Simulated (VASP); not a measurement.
```yaml
crystal:
  lattice:
    - [3.04824, 1.75990, 5.55205]
    - [-3.04824, 1.75990, 5.55205]
    - [0.00000, -3.51980, 5.55205]
  atoms:
    - { symbol: Re, position: [0.00000, 0.00000, 0.00000] }
    - { symbol: Cl, position: [0.61790, 0.23109, 0.91394] }
    - { symbol: Cl, position: [0.38210, 0.76891, 0.08606] }
    - { symbol: Cl, position: [0.91394, 0.61790, 0.23109] }
    - { symbol: Cl, position: [0.08606, 0.38210, 0.76891] }
    - { symbol: Cl, position: [0.23109, 0.91394, 0.61790] }
    - { symbol: Cl, position: [0.76891, 0.08606, 0.38210] }
```

Computed with PBEsol GGA, VASP's PBE PAW potentials (set 64) (plane waves; VASP). Numerical set-up: 300 eV cut-off, 3×3×3 Γ-centred mesh, Gaussian smearing of 0.10 eV, potentials Re Cl.

The run has a spin-polarised start. Other spin orders were not tried in this run.

Q: Give the spin-up energies of bands 15 to 28 at the high-symmetry points, in eV from the Fermi level.

A: 
| band | Γ | T | H2 | L | S0 | F |
|---|---|---|---|---|---|---|
| 15 | -3.56 | -3.50 | -3.39 | -3.23 | -3.39 | -3.30 |
| 16 | -2.59 | -2.76 | -2.48 | -2.64 | -2.42 | -2.67 |
| 17 | -1.97 | -2.45 | -2.38 | -2.23 | -2.38 | -2.54 |
| 18 | -1.61 | -2.06 | -2.06 | -1.81 | -2.23 | -2.21 |
| 19 | -1.61 | -2.06 | -1.96 | -1.73 | -2.05 | -1.92 |
| 20 | -1.39 | -1.75 | -1.86 | -1.60 | -1.76 | -1.58 |
| 21 | -1.39 | -1.33 | -1.85 | -1.46 | -1.53 | -1.53 |
| 22 | -1.19 | -1.33 | -1.31 | -1.34 | -1.40 | -1.40 |
| 23 | -1.19 | -1.30 | -1.29 | -1.30 | -1.27 | -1.33 |
| 24 | -1.10 | -1.30 | -1.12 | -1.21 | -1.08 | -1.10 |
| 25 | -0.35 | 0.01 | 0.06 | -0.28 | -0.04 | -0.24 |
| 26 | 0.08 | 0.24 | 0.16 | 0.02 | 0.17 | 0.14 |
| 27 | 0.08 | 0.24 | 0.39 | 0.48 | 0.40 | 0.53 |
| 28 | 3.67 | 3.48 | 3.43 | 3.44 | 3.43 | 3.36 |

Q: Give the spin-down energies of bands 15 to 28 at the high-symmetry points, in eV from the Fermi level.

A: 
```tsv
band	Γ	T	H2	L	S0	F
15	-3.53	-3.47	-3.35	-3.20	-3.34	-3.26
16	-2.54	-2.72	-2.43	-2.60	-2.36	-2.64
17	-1.91	-2.41	-2.33	-2.19	-2.33	-2.51
18	-1.58	-2.02	-1.99	-1.77	-2.18	-2.17
19	-1.58	-2.02	-1.90	-1.70	-2.00	-1.88
20	-1.32	-1.70	-1.83	-1.57	-1.72	-1.55
21	-1.32	-1.27	-1.80	-1.40	-1.49	-1.49
22	-1.16	-1.27	-1.27	-1.29	-1.34	-1.37
23	-1.16	-1.27	-1.24	-1.27	-1.23	-1.29
24	-1.07	-1.27	-1.07	-1.16	-1.04	-1.05
25	0.13	0.46	0.46	0.16	0.38	0.21
26	0.49	0.65	0.55	0.44	0.55	0.54
27	0.49	0.65	0.78	0.86	0.79	0.91
28	3.87	3.68	3.63	3.64	3.63	3.56
```

It has no gap at this level: it comes out as a metal or semimetal.

The structure comes from a computed database's ReCl6 entry (R-3); how it stands against other phases isn't given here. The cell was not relaxed at this level. The k-mesh is coarse (spacing up to 0.42 per Å, 2π included), so the numbers may not be converged in it.
